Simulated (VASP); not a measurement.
A cell of KI (rock salt) near equilibrium:

```xyz
2
Lattice="0.0000 3.5101 3.5101 3.5101 0.0000 3.5101 3.5101 3.5101 0.0000" Properties=species:S:1:pos:R:3 pbc="T T T"
K      0.0000     0.0000     0.0000
I      3.5101     3.5101     3.5101
```

The numbers are results of PBEsol GGA, VASP's PBE PAW potentials (set 64) (plane waves; VASP), not measurements.

Unless said otherwise, spin-orbit coupling is left out, though it shifts the bands of the heavy elements here.

| run | ΔE (meV/atom) | σxx | σyy | σzz | largest shear component, with its sign (GPa) | gap (eV) |
|---|---|---|---|---|---|---|
| as it is | 0.0 | -0.03 | -0.03 | -0.03 | 0.00 | 3.86 |
| after one change | 0.3 | 0.16 | 0.16 | 0.16 | 0.00 | 3.89 |
Stress is in GPa, positive when the cell is compressed; gaps are those on the k-mesh, and 0.00 means metallic.

### Question
What was changed between the two runs?
(A) biaxial strain of -4.0 % in the xy plane
(B) isotropic strain of -3.0 %
(C) uniaxial strain of +3.0 % along y
(D) isotropic strain of -0.5 %

### Answer
D, isotropic strain of -0.5 %

The compound is KI in the rock salt structure.
